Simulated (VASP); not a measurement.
Energy against volume of NiAl (CsCl type). These are optB88-vdW, VASP's PBE PAW potentials (set 64) (plane waves; VASP) values and carry that method's errors. Settings: 520 eV cut-off, 13×13×13 Γ-centred mesh, first-order Methfessel-Paxton smearing of 0.10 eV, potentials Al Ni.

```tsv
V (Å³/atom)	E (eV/atom)
11.691	-3.11803
12.053	-3.12279
12.415	-3.11686
12.776	-3.10185
```

**Question.** Fit these four points and predict the energy of the run at 11.330 Å³/atom.

**Answer.** A cubic in V^(−2/3), the third-order Birch-Murnaghan form, passes through the four points with V0 = 12.02 Å³/atom and B0 = 159 GPa, and gives -3.1008 eV/atom there. The run gave -3.1006 eV/atom, +0.2 meV/atom from the fit, a difference that comes mostly from the rounding of the tabulated volumes and energies, which extrapolation magnifies; all five points give B0 = 159 GPa.

The compound is NiAl in the CsCl type structure. It was relaxed first. The run is not spin-polarised, so no magnetic state was tried.
